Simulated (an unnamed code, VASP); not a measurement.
# Ge7H9 (Ge wire along [111], 14 atoms a period, H-terminated): VASP beside the unnamed code

One calculation is typed for both programs; each brings its own data sets. How far apart do they land? Of the first pair: The structure shown is the start of the unnamed-code relaxation below; VASP solves that cell, so the two are compared at the walk's first step.

Program: the unnamed code. Level of theory: plane waves, with VASP 6.6.1 beside it; PBE. Results are calculated unless marked as measured.

**1. The starting structure**

The cell holds 32 atoms: 14 Ge and 18 H. Cell: a = 13.420 Å, b = 14.445 Å, c = 9.977 Å, α = 90.0°, β = 90.0°, γ = 90.0°. Vacuum lies along a and b. The structure's axis is c.

**2. The unnamed code: relaxation, PBE**

The unnamed code runs on its PAW soft_1 files.

The two programs are compared at the cell with which this relaxation starts, whose forces are those of its first step.

The input, input.yaml:

```yaml
crystal:
  lattice:
    - [13.42, 0.0, 0.0]
    - [0.0, 14.445, 0.0]
    - [0.0, 0.0, 9.9766126516]
  atoms:
    - { symbol: Ge, position: [0.500015067, 0.499985618, 0.0] }
    - { symbol: Ge, position: [0.500015067, 0.499985618, 0.25] }
    - { symbol: H, position: [0.253353204, 0.469500051, 0.281211434] }
    - { symbol: H, position: [0.348266369, 0.31677086, 0.281211434] }
    - { symbol: H, position: [0.405101902, 0.713685944, 0.281211434] }
    - { symbol: H, position: [0.594928231, 0.713685944, 0.281211434] }
    - { symbol: H, position: [0.651763765, 0.31677086, 0.281211434] }
    - { symbol: H, position: [0.746676929, 0.469500051, 0.281211434] }
    - { symbol: Ge, position: [0.348266369, 0.418590321, 0.333333333] }
    - { symbol: Ge, position: [0.500015067, 0.662776214, 0.333333333] }
    - { symbol: Ge, position: [0.651763765, 0.418590321, 0.333333333] }
    - { symbol: Ge, position: [0.348266369, 0.418590321, 0.583333333] }
    - { symbol: Ge, position: [0.500015067, 0.662776214, 0.583333333] }
    - { symbol: Ge, position: [0.651763765, 0.418590321, 0.583333333] }
    - { symbol: H, position: [0.253353204, 0.632290646, 0.614544767] }
    - { symbol: H, position: [0.500015067, 0.235375562, 0.614544767] }
    - { symbol: H, position: [0.746676929, 0.632290646, 0.614544767] }
    - { symbol: H, position: [0.253353204, 0.36768059, 0.635455233] }
    - { symbol: H, position: [0.500015067, 0.764595674, 0.635455233] }
    - { symbol: H, position: [0.746676929, 0.36768059, 0.635455233] }
    - { symbol: Ge, position: [0.348266369, 0.581380916, 0.666666667] }
    - { symbol: Ge, position: [0.500015067, 0.337195023, 0.666666667] }
    - { symbol: Ge, position: [0.651763765, 0.581380916, 0.666666667] }
    - { symbol: Ge, position: [0.348266369, 0.581380916, 0.916666667] }
    - { symbol: Ge, position: [0.500015067, 0.337195023, 0.916666667] }
    - { symbol: Ge, position: [0.651763765, 0.581380916, 0.916666667] }
    - { symbol: H, position: [0.253353204, 0.530471186, 0.968788566] }
    - { symbol: H, position: [0.348266369, 0.683200377, 0.968788566] }
    - { symbol: H, position: [0.405101902, 0.286285293, 0.968788566] }
    - { symbol: H, position: [0.594928231, 0.286285293, 0.968788566] }
    - { symbol: H, position: [0.651763765, 0.683200377, 0.968788566] }
    - { symbol: H, position: [0.746676929, 0.530471186, 0.968788566] }
kpoints:
  mp_grid: { grid: [1, 1, 9] }
scf:
  occupations: { method: fermi_dirac, width: 0.05 }
hamiltonian:
  xc: pbe
  pseudopotentials: { kind: paw, paw: { folder: soft_1 } }
relax:
  cell: { fix: [a, b, alpha, beta, gamma] }
  max_steps: 45
  f_tol: 0.03
```

Started as:

```sh
$ dft run input.yaml --threads 4 --pin off --max-ram 16384MiB --backend cpu --events-out ev --progress --plain --runs-dir out
```

Numbers of over 12 decimals in the logs are rounded to 6 here.

What it wrote:

```text
Engine: dft, aarch64-unknown-linux-gnu
Pseudopotentials: kind: paw
Pseudopotential: Ge, paw, valence charge 14, recommended cutoff 420 eV (normal), soft_1/Ge.paw
Pseudopotential: H, paw, valence charge 1, recommended cutoff 420 eV (normal), soft_1/H.paw
Functional definition: PBE
  parameter kappa = 0.804
  parameter beta = 0.066725
  exchange = pbe_x(kappa = kappa, mu = beta*pi^2/3)
  correlation = pbe_c(beta = beta)
Crystal: 32 atoms, lattice volume = 1933.985 Å³
Basis set: ecut = 420 eV, 37789 PW (Γ), exchange–correlation on 180×200×144 points (8 copies of the dense FFT grid, shifted against one another)
Bands: 139, of which v1, the nominal top of the filled ones, is band 107 counted from 1 (106 counted from 0)
Symmetry: 4 space group operations
Space group: P2/m (ITA 10), of the structure as read, at distance tolerance 1.2e-4 Å
k-points: 5 of 9
Non-local potential: Ge, projectors of the file, l = 0: 2, l = 1: 2, l = 2: 3, l = 3: 1
Non-local potential: H, projectors of the file, l = 0: 2, l = 1: 1
PAW form: soft (Blöchl's): semilocal exchange-correlation on the pseudo side does not see the compensation charge
PAW one-centre angular grid: Ge, 590 points (default); XC on 64 Gauss nodes
PAW one-centre angular grid: H, 110 points (default); XC on 64 Gauss nodes
Initial density: superposition of atomic densities (neutral atoms: chi_scale 0, normalization atom)
Initial wavefunctions: pseudopotential atomic-orbital guess
Functional: x = pbe(κ = 0.804, μ = 0.219515), c = pbe(β = 0.066725)
SCF iter   1: F=—  HF=-60416.077201 eV  |F-HF|=—  |Δ(HF+E_count)|=         —  Δρ=3.03e-2  dr2=1.49e1  ethr=3.10e-3  ⟨swp⟩=7.0  Hψ=2940  notcnv=0  defer=7
preconditioner: auto → Resta (q_TF=auto, 1.890 Å⁻¹)  ε∞=1.6  [insulator: Δε(μ)=3.039 eV  Ē_g=9.602 eV  σ=0.050 eV  W_gap=1.00  n_scr=214 (ndim 8)  ℏωp=7.3 eV  f_vac=0.655  D(μ)=0.00/eV (n_scr^D=0)  ε∞_Penn≈1.6  vacuum switching on, ρ_ref=6.7e-3 e/Å³]
SCF iter   2: F=—  HF=-60412.469866 eV  |F-HF|=—  |Δ(HF+E_count)|=    3.61e0  Δρ=1.29e-2  dr2=3.13e0  ethr=3.10e-3  ⟨swp⟩=3.0  Hψ=996  notcnv=0  defer=128
SCF iter   3: F=—  HF=-60411.704507 eV  |F-HF|=—  |Δ(HF+E_count)|=   7.65e-1  Δρ=2.55e-3  dr2=4.28e-1  ethr=1.46e-3  ⟨swp⟩=4.2  Hψ=831  notcnv=0  defer=128
SCF iter   4: F=—  HF=-60411.604959 eV  |F-HF|=—  |Δ(HF+E_count)|=   9.95e-2  Δρ=9.86e-4  dr2=1.07e-2  ethr=2.00e-4  ⟨swp⟩=3.0  Hψ=769  notcnv=0  defer=128
SCF iter   5: F=—  HF=-60411.610033 eV  |F-HF|=—  |Δ(HF+E_count)|=   5.07e-3  Δρ=2.09e-4  dr2=1.23e-3  ethr=4.98e-6  ⟨swp⟩=2.0  Hψ=984  notcnv=0  defer=128
SCF iter   6: F=—  HF=-60411.610176 eV  |F-HF|=—  |Δ(HF+E_count)|=   1.43e-4  Δρ=5.58e-5  dr2=1.40e-4  ethr=5.75e-7  ⟨swp⟩=2.0  Hψ=1098  notcnv=0  defer=128
SCF iter   7: F=—  HF=-60411.610170 eV  |F-HF|=—  |Δ(HF+E_count)|=   6.42e-6  Δρ=1.95e-5  dr2=1.16e-5  ethr=6.55e-8  ⟨swp⟩=2.0  Hψ=1079  notcnv=0  defer=128
SCF iter   8: F=—  HF=-60411.610180 eV  |F-HF|=—  |Δ(HF+E_count)|=   1.03e-5  Δρ=8.40e-6  dr2=2.29e-6  ethr=5.43e-9  ⟨swp⟩=3.0  Hψ=1264  notcnv=0  defer=128
SCF iter   9: F=-60411.610182 eV  HF=-60411.610181 eV  |F-HF|=1.64e-7  |Δ(HF+E_count)|=   1.06e-6  Δρ=2.25e-6  dr2=9.76e-8  ethr=4.67e-11  ⟨swp⟩=3.0  Hψ=2806  notcnv=0
SCF 1 converged in 9 iterations: F = -60411.610182 eV  dr2 = 9.76e-8
  greatest PAW one-centre occupation: 0.998 electrons in one spin orbital (limit 2), on the Ge atom at site 25 (counted from 0), in its partial waves of l = 2
relax step   1: F+E_penalty+E_count = -60411.61018155 eV  Δ(F+E_penalty+E_count) = +0.000e0 eV  max|allowed force component| = 2.339e-1 eV/Å  Δτ_max = 0.0000 Å  P = -0.497 GPa  Ω = 1933.985 Å³  fix = [a, b, alpha, beta, gamma]  reactions: a -0.529, b -0.532 GPa; alpha -0.000 GPa/rad  (9 SCF iters, dr2 threshold 1.00e-7 eV, accepted)
[...]
relax step   3: F+E_penalty+E_count = -60411.76512118 eV  Δ(F+E_penalty+E_count) = -2.020e-2 eV  max|allowed force component| = 2.611e-2 eV/Å  Δτ_max = 0.0248 Å  P = -0.016 GPa  Ω = 1930.224 Å³  energy of the carried Pulay correction = +4.650e-4 eV  fix = [a, b, alpha, beta, gamma]  reactions: a -0.018, b -0.021 GPa; alpha -0.000 GPa/rad  (6 SCF iters, dr2 threshold 1.36e-6 eV, accepted)
[...]
relax step   4: F+E_penalty+E_count = -60411.76464380 eV  Δ(F+E_penalty+E_count) = +4.774e-4 eV  max|allowed force component| = 2.615e-2 eV/Å  Δτ_max = 0.0000 Å  P = -0.015 GPa  Ω = 1930.224 Å³  fix = [a, b, alpha, beta, gamma]  reactions: a -0.018, b -0.021 GPa; alpha -0.000 GPa/rad  stress off target by 6.59e-3 GPa on what of the cell is left free  SCF on the basis re-selected at this cell (its energy is not comparable with the rows above)  (5 SCF iters)
basis re-selected at this cell: Δ(F+E_penalty+E_count) = +4.774e-4 eV, ΔP = +0.000 GPa vs the last step (what re-selecting the basis moved, of the pressure what is left beyond the Pulay correction that the steps carried, after the strain that the cell walked since its last selection, with what the two solves' SCF thresholds leave and, on support functions, any second-order correction that the steps lacked; it is no m [...]
SCF converged after 5 iterations
Free energy (F): -60411.764644 eV
Harris-Foulkes:  -60411.764644 eV  (|F-HF|=8.73e-11)
Internal energy: -60411.764644 eV  (E = F + TS)
E sigma→0 (E₀):  -60411.764644 eV
Fermi energy:    -1.774162 eV
--- Per-component energies (eV) ---
  E_band       = -4265.015545
  E_kinetic    = 1524.450342
  E_local      = -97945.702934  (includes V_loc(G=0)·N_el)
  E_nonlocal   = 3073.841997
  E_hartree    = 47155.076810
  E_xc         = -1150.177101
  E_vxc        = -1100.896127  (∫ρ·V_xc dr)
  E_paw        = -28215.576001  (= ΣΔE_a)
  E_vpaw       = -4126.844619  (= ΣTr[D̂ρ^β])
  E_aug_tail   = -0.016612  (compensation charges beyond the density's cutoff)
  E_ewald      = 15146.338855
  E_smearing   = -0.000000  (= −TS)
  E_closure    = 0.000000  (closes the sum)
  Σ components = -60411.764644   (vs F -60411.764644, Δ=0.00e0)
--- Forces (eV/Å), atoms counted from 1 ---
  atom   1  Ge     0.00000000    -0.00004924     0.00548697
  atom   2  Ge     0.00000000     0.00004924    -0.00548697
  atom   3  H      0.00930288    -0.00170469     0.00529706
  atom   4  H      0.00318434     0.00890581     0.00521898
  atom   5  H      0.00610843    -0.00719872     0.00524781
  atom   6  H     -0.00610843    -0.00719872     0.00524781
  atom   7  H     -0.00318434     0.00890581     0.00521898
  atom   8  H     -0.00930288    -0.00170469     0.00529706
  atom   9  Ge    -0.01648070    -0.00953413    -0.02612518
  atom  10  Ge     0.00000000     0.01898647    -0.02614891
  atom  11  Ge     0.01648070    -0.00953413    -0.02612518
  atom  12  Ge     0.00535395     0.00302286     0.00007549
  atom  13  Ge     0.00000000    -0.00604496     0.00002136
  atom  14  Ge    -0.00535395     0.00302286     0.00007549
  atom  15  H      0.01241914    -0.00723020     0.00790854
  atom  16  H      0.00000000     0.01436903     0.00787541
  atom  17  H     -0.01241914    -0.00723020     0.00790854
  atom  18  H      0.01241914     0.00723020    -0.00790854
  atom  19  H      0.00000000    -0.01436903    -0.00787541
  atom  20  H     -0.01241914     0.00723020    -0.00790854
  atom  21  Ge     0.00535395    -0.00302286    -0.00007549
  atom  22  Ge     0.00000000     0.00604496    -0.00002136
  atom  23  Ge    -0.00535395    -0.00302286    -0.00007549
  atom  24  Ge    -0.01648070     0.00953413     0.02612518
  atom  25  Ge     0.00000000    -0.01898647     0.02614891
  atom  26  Ge     0.01648070     0.00953413     0.02612518
  atom  27  H      0.00930288     0.00170469    -0.00529706
  atom  28  H      0.00318434    -0.00890581    -0.00521898
  atom  29  H      0.00610843     0.00719872    -0.00524781
  atom  30  H     -0.00610843     0.00719872    -0.00524781
  atom  31  H     -0.00318434    -0.00890581    -0.00521898
  atom  32  H     -0.00930288     0.00170469    -0.00529706
  max |Σ_I F_I| component: 5.20e-18 eV/Å
--- Stress (GPa, compression-positive) ---
       -0.018175       0.000000       0.000000
        0.000000      -0.021029       0.000015
        0.000000       0.000015      -0.006587
  P = ⅓ Tr σ = -0.0153 GPa (-0.153 kbar)
--- Relaxed structure (3 steps of the walk, 3 accepted, 1 SCFs on fresh bases) ---
  F+E_penalty+E_count = -60411.76464380 eV   max|allowed force component| = 2.615e-2 eV/Å   (the final SCF, on the basis selected at the relaxed cell)
  cell:  # Å, volume = 1930.2236 Å³
    - [13.42, 0.0, 0.0]
    - [0.0, 14.445, 0]
    - [0.0, 0, 9.957208]
  atoms:
    - { symbol: Ge, position: [0.500015, 0.499984, 0.000476299] }
    - { symbol: Ge, position: [0.500015, 0.499987, 0.249524] }
    - { symbol: H, position: [0.256605, 0.469052, 0.283625] }
    - { symbol: H, position: [0.349479, 0.319610, 0.283618] }
    - { symbol: H, position: [0.407142, 0.711296, 0.283616] }
    - { symbol: H, position: [0.592888, 0.711296, 0.283616] }
    - { symbol: H, position: [0.650551, 0.319610, 0.283618] }
    - { symbol: H, position: [0.743425, 0.469052, 0.283625] }
    - { symbol: Ge, position: [0.351681, 0.420421, 0.336362] }
    - { symbol: Ge, position: [0.500015, 0.659120, 0.336360] }
    - { symbol: Ge, position: [0.648349, 0.420421, 0.336362] }
    - { symbol: Ge, position: [0.351455, 0.420296, 0.582573] }
    - { symbol: Ge, position: [0.500015, 0.659370, 0.582574] }
    - { symbol: Ge, position: [0.648575, 0.420296, 0.582573] }
    - { symbol: H, position: [0.256901, 0.630374, 0.615258] }
    - { symbol: H, position: [0.500015, 0.239174, 0.615252] }
    - { symbol: H, position: [0.743129, 0.630374, 0.615258] }
    - { symbol: H, position: [0.256901, 0.369597, 0.634742] }
    - { symbol: H, position: [0.500015, 0.760797, 0.634748] }
    - { symbol: H, position: [0.743129, 0.369597, 0.634742] }
    - { symbol: Ge, position: [0.351455, 0.579675, 0.667427] }
    - { symbol: Ge, position: [0.500015, 0.340601, 0.667426] }
    - { symbol: Ge, position: [0.648575, 0.579675, 0.667427] }
    - { symbol: Ge, position: [0.351681, 0.579551, 0.913638] }
    - { symbol: Ge, position: [0.500015, 0.340852, 0.913640] }
    - { symbol: Ge, position: [0.648349, 0.579551, 0.913638] }
    - { symbol: H, position: [0.256605, 0.530920, 0.966375] }
    - { symbol: H, position: [0.349479, 0.680362, 0.966382] }
    - { symbol: H, position: [0.407142, 0.288675, 0.966384] }
    - { symbol: H, position: [0.592888, 0.288675, 0.966384] }
    - { symbol: H, position: [0.650551, 0.680362, 0.966382] }
    - { symbol: H, position: [0.743425, 0.530920, 0.966375] }
```

The job ended after 86 s (4 threads of Arm Neoverse V1, shared host; peak memory 5.2 GiB).

**3. VASP: single point, PBE, start cell, pair 1**

The same cell, functional, mesh and smearing now go to VASP, with its own data sets.

Lines of VASP's logs that name or quote its potential files are left out.

The input, INCAR:

```
SYSTEM = Ge7H9
PREC = Accurate
ENCUT = 410
EDIFF = 1E-06
NELM = 120
ISMEAR = -1
SIGMA = 0.05
LREAL = Auto
ALGO = Normal
GGA = PE
NBANDS = 132
LORBIT = 11
LWAVE = .FALSE.
LCHARG = .FALSE.
ISIF = 2
LASPH = .TRUE.
GGA_COMPAT = .FALSE.
EFERMI = MIDGAP
KPAR = 4
```

The input, POSCAR:

```
Ge7H9
1.0
   13.4200000000      0.0000000000      0.0000000000
    0.0000000000     14.4450000000      0.0000000000
    0.0000000000      0.0000000000      9.9766130000
Ge H
14 18
Direct
    0.5000150522      0.4999856006      0.0000000000
    0.5000150522      0.4999856006      0.2499999749
    0.3482663934      0.4185903081      0.3333333667
    0.5000150522      0.6627761855      0.3333333667
    0.6517637854      0.4185903081      0.3333333667
    0.3482663934      0.4185903081      0.5833333417
    0.5000150522      0.6627761855      0.5833333417
    0.6517637854      0.4185903081      0.5833333417
    0.3482663934      0.5813808930      0.6666666333
    0.5000150522      0.3371950156      0.6666666333
    0.6517637854      0.5813808930      0.6666666333
    0.3482663934      0.5813808930      0.9166666082
    0.5000150522      0.3371950156      0.9166666082
    0.6517637854      0.5813808930      0.9166666082
    0.2533532042      0.4695000346      0.2812114693
    0.3482663934      0.3167708550      0.2812114693
    0.4051019374      0.7136859121      0.2812114693
    0.5949282414      0.7136859121      0.2812114693
    0.6517637854      0.3167708550      0.2812114693
    0.7466769001      0.4695000346      0.2812114693
    0.2533532042      0.6322906196      0.6145447358
    0.5000150522      0.2353755625      0.6145447358
    0.7466769001      0.6322906196      0.6145447358
    0.2533532042      0.3676805815      0.6354552392
    0.5000150522      0.7645957079      0.6354552392
    0.7466769001      0.3676805815      0.6354552392
    0.2533532042      0.5304711665      0.9687885057
    0.3482663934      0.6832003461      0.9687885057
    0.4051019374      0.2862852890      0.9687885057
    0.5949282414      0.2862852890      0.9687885057
    0.6517637854      0.6832003461      0.9687885057
    0.7466769001      0.5304711665      0.9687885057
```

The input, KPOINTS:

```
Automatic mesh
0
Gamma
1 1 9
0 0 0
```

PAW data sets: Ge_d and H (PBE family, release 64).

Started as:

```sh
$ mpirun -np 4 vasp_std
```

What it wrote:

```text
[banner, memory and clock lines left out]
running    4 mpi-ranks, on    1 nodes
[...]
LDA part: xc-table for (Slater+PW92), standard interpolation
 POSCAR, INCAR and KPOINTS ok, starting setup
[...]
entering main loop
       N       E                     dE             d eps       ncg     rms          rms(c)
DAV:   1     0.175559844314E+04    0.17556E+04   -0.92140E+04  1456   0.170E+03
DAV:   2     0.165172422240E+03   -0.15904E+04   -0.15392E+04  1776   0.384E+02
DAV:   3    -0.106842065078E+03   -0.27201E+03   -0.27032E+03  1828   0.182E+02
DAV:   4    -0.124530339978E+03   -0.17688E+02   -0.17601E+02  1544   0.540E+01
[...]
DAV:  22    -0.120253153182E+03   -0.95546E-05   -0.10501E-06  1080   0.936E-03    0.433E-04
DAV:  23    -0.120253157885E+03   -0.47032E-05   -0.72491E-07  1008   0.681E-03    0.671E-04
DAV:  24    -0.120253158301E+03   -0.41576E-06   -0.18282E-07  1020   0.396E-03
   1 F= -.12025316E+03 E0= -.12025316E+03  d E =-.214915E-12
```

Parts of OUTCAR (step 3):

```text
  Total       -8.2996029     -8.3240215     -6.9254429      0.0000000      0.0001274      0.0000000
  in kB       -6.8756650     -6.8958942     -5.7372655      0.0000000      0.0001056      0.0000000
  external PRESSURE =      -6.5029415 kB  Pullay stress =       0.0000000 kB

 POSITION                                       TOTAL-FORCE (eV/Angst)
 -----------------------------------------------------------------------------------
      6.71020      7.22229      0.00000        -0.000000      0.000225     -0.049253
      6.71020      7.22229      2.49415        -0.000000     -0.000225      0.049253
      4.67373      6.04654      3.32554         0.145381      0.080439      0.178702
      6.71020      9.57380      3.32554        -0.000000     -0.164607      0.181045
      8.74667      6.04654      3.32554        -0.145381      0.080439      0.178702
      4.67373      6.04654      5.81969         0.192103      0.106725     -0.152423
      6.71020      9.57380      5.81969        -0.000000     -0.219495     -0.150425
      8.74667      6.04654      5.81969        -0.192103      0.106725     -0.152423
      4.67373      8.39805      6.65108         0.192103     -0.106725      0.152423
      6.71020      4.87078      6.65108        -0.000000      0.219495      0.150425
      8.74667      8.39805      6.65108        -0.192103     -0.106725      0.152423
      4.67373      8.39805      9.14523         0.145381     -0.080439     -0.178702
      6.71020      4.87078      9.14523        -0.000000      0.164607     -0.181045
      8.74667      8.39805      9.14523        -0.145381     -0.080439     -0.178702
[...]
-----------------------------------------------------------------------------------
    total drift:                                0.002396      0.000058      0.000028

  FREE ENERGIE OF THE ION-ELECTRON SYSTEM (eV)
  ---------------------------------------------------
  free  energy   TOTEN  =      -120.2531583008 eV

  energy  without entropy=     -120.2531583008  energy(sigma->0) =     -120.25315830

[... 3 further parts left out ...]
[key lines of the parts left out:]
E-fermi :  -2.3107
```

**4. Differences**

Known differences besides the potentials themselves: the cutoff is 420 eV in the unnamed code and 410 eV in VASP (PREC = Accurate, projectors in real space). Total energies have different zeros and are not compared.

Forces on 10 of the 32 atoms, those with the largest forces and the largest differences (eV/Å; atoms numbered as in POSCAR):

```
atom        unnamed x, y, z           VASP x, y, z
 Ge6   0.202, 0.116, -0.155   0.192, 0.107, -0.152
 Ge7  0.000, -0.234, -0.155  0.000, -0.219, -0.150
 Ge8  -0.202, 0.116, -0.155  -0.192, 0.107, -0.152
 Ge9   0.202, -0.116, 0.155   0.192, -0.107, 0.152
Ge10    0.000, 0.234, 0.155    0.000, 0.219, 0.150
Ge11  -0.202, -0.116, 0.155  -0.192, -0.107, 0.152
Ge13   0.000, 0.181, -0.192   0.000, 0.165, -0.181
 H18  -0.192, -0.056, 0.025  -0.209, -0.066, 0.031
 H29   0.192, 0.056, -0.025   0.209, 0.066, -0.031
 H30  -0.192, 0.056, -0.025  -0.209, 0.066, -0.031
```

The forces differ by 11 meV/Å r.m.s., which is 8.6 % of the r.m.s. force of 0.123 eV/Å (both taken over all components).

**5. The unnamed code: relaxation, PBE**

This run makes the geometry at which the two programs are then compared. The cell compared in this pair holds 1930.22 Å³, against 1933.99 Å³ for the pair before.

The structure compared here is the end of the unnamed-code relaxation.

This is the run of step 2 again, met here at its other cell.

(Part 1 of 2 ends here.)

[Lines on the potential files, build, host, timing and source positions are cut from VASP's logs without a mark.]

[Logs are printed without paths, hosts, clocks, repeated set-up lines and the standing remarks that a program may print on its own settings, such as how far it seeks lower states.]

[Hosts, paths, dates, database ids (printed as entryN), source tags and the programs' standing remarks are cut or masked in the printed files.]

[VASP runs that did not converge can be left out without a line of their own.]
